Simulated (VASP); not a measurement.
VASP ran on this input.

### INCAR
```
SYSTEM = MoIr
PREC = Accurate
ENCUT = 400
EDIFF = 1E-6
NELM = 100
ALGO = Normal
LREAL = .FALSE.
LASPH = .TRUE.
ISMEAR = 1
SIGMA = 0.1
GGA = PE
LMAXMIX = 6
LWAVE = .FALSE.
LCHARG = .FALSE.
ISIF = 2
NBANDS = 21
```

### POSCAR
```
MoIr
1
    4.4458900000     0.0000000000     0.0000000000
    0.0000000000     2.7609300000     0.0000000000
    0.0000000000     0.0000000000     4.8210200000
Mo Ir
2 2
Direct
  0.2500000000   0.0000000000   0.8290900000
  0.7500000000   0.0000000000   0.1709100000
  0.2500000000   0.5000000000   0.3241400000
  0.7500000000   0.5000000000   0.6758600000
```

KPOINTS:
```
Automatic mesh
0
Gamma
5 8 5
0 0 0
```

POTCAR, in this order: Mo_sv Ir (PBE.64 set). Program: vasp_std.

Output

standard output:
```
 POSCAR found type information on POSCAR MoIr
 POSCAR found :  2 types and       4 ions
 Reading from existing POTCAR
 Reading from existing POTCAR
 LDA part: xc-table for (Slater+PW92), standard interpolation

 -----------------------------------------------------------------------------
|                                                                             |
|     EEEEEEE  RRRRRR   RRRRRR   OOOOOOO  RRRRRR      ###     ###     ###     |
|     E        R     R  R     R  O     O  R     R     ###     ###     ###     |
|     E        R     R  R     R  O     O  R     R     ###     ###     ###     |
|     EEEEE    RRRRRR   RRRRRR   O     O  RRRRRR       #       #       #      |
|     E        R   R    R   R    O     O  R   R                               |
|     E        R    R   R    R   O     O  R    R      ###     ###     ###     |
|     EEEEEEE  R     R  R     R  OOOOOOO  R     R     ###     ###     ###     |
|                                                                             |
|     The number of bands is not sufficient to hold all electrons. I am       |
|     sorry, but this calculation does not make sense. If you want to         |
|     calculate only selected states, you need to set either EFERMI or        |
|     EREF. EREF specifies around which energy states are supposed to be      |
|     calculated.                                                             |
|     I found NBANDS = 21, NELECT = 46.                                       |
|                                                                             |
|       ---->  I REFUSE TO CONTINUE WITH THIS SICK JOB ... BYE!!! <----       |
|                                                                             |
 -----------------------------------------------------------------------------
```

Q: Read input and log: which fault does this run have?
A. a hybrid functional was run with ALGO = VeryFast
B. NBANDS is too small to hold all electrons
C. LSORBIT needs the non-collinear program vasp_ncl
D. ICHARG = 11 asks for a fixed density, but there is no CHGCAR

A: B, NBANDS is too small to hold all electrons. VASP stops with an error: The number of bands is not sufficient to hold all electrons. I am sorry, but this calculation does not make sense. If you want to calculate only selected states, you need to set either EFERMI or EREF. EREF specifies around which energy states are supposed to be calculated. I found NBANDS = 21, NELECT = 46. ----> I REFUSE TO CONTINUE WITH THIS SICK JOB ... BYE!!! <----

To mend it, remove NBANDS.

The mended run (PBE GGA, plane waves, VASP's PBE PAW potentials (set 64)) converges, and its OSZICAR ends with
```
   1 F= -.40945315E+02 E0= -.40945268E+02  d E =-.139771E-03
```

The structure comes from a computed database's MoIr entry (Pmma); how it stands against other phases isn't given here. The cell was not relaxed at this level.
